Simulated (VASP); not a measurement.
VASP runs on GaN (space group F-43m) share one base input (PBE GGA, plane waves, VASP's PBE PAW potentials (set 64)) and change the settings named in each case.

### INCAR
```
! general
SYSTEM  = GaN
PREC    = Accurate
ENCUT   = 400   ! plane-wave cut-off (eV)
LREAL   = .FALSE.   ! projection in real space or not
LASPH   = .TRUE.

! electronic loop
EDIFF   = 1E-6   ! SCF stop (eV)
NELM    = 100   ! most electronic steps
ALGO    = Normal   ! blocked Davidson
LMAXMIX = 4   ! l cut-off of mixed one-centre charges

! smearing
ISMEAR  = 0
SIGMA   = 0.01

! functional
GGA     = PE   ! PBE

! ions
ISIF    = 2   ! forces and stress, cell fixed

! output
LWAVE   = .FALSE.
LCHARG  = .FALSE.
```

File KPOINTS:
```
Automatic mesh
0
Gamma
6 6 6
0 0 0
```

POSCAR:
```
GaN
4.5561260
  0.0000000000   0.5000000000   0.5000000000
  0.5000000000   0.0000000000   0.5000000000
  0.5000000000   0.5000000000   0.0000000000
Ga N
1 1
direct
  0.0000000000   0.0000000000   0.0000000000
  0.7500000000   0.7500000000   0.7500000000
```

POTCAR, in this order: Ga_d N (PBE.64 set). Program: vasp_std.

```
change                                                                                                              E(σ→0) (eV/atom)  pressure (GPa)
------------------------------------------------------------------------------------------------------------------  ----------------  --------------
base run                                                                                                                     -6.0756           -4.11
GGA = PS                                                                                                                     -6.5502          -10.21
GGA_COMPAT = .FALSE., LNONCOLLINEAR = .TRUE., LSORBIT = .TRUE., MAGMOM = 0.0 0.0 0.0 0.0 0.0 0.0, program vasp_ncl           -6.0783           -4.30
KPOINTS 1×1×1 Γ-centred mesh                                                                                                  2.0146           47.46
```
 Energies of different potentials or functionals have different zeros. At this cut-off the stress carries a Pulay error, which pulls relaxed volumes low.

The structure comes from a computed database's GaN entry; how it stands against other phases isn't given here. The cell was not relaxed at this level, and it may have been scaled.
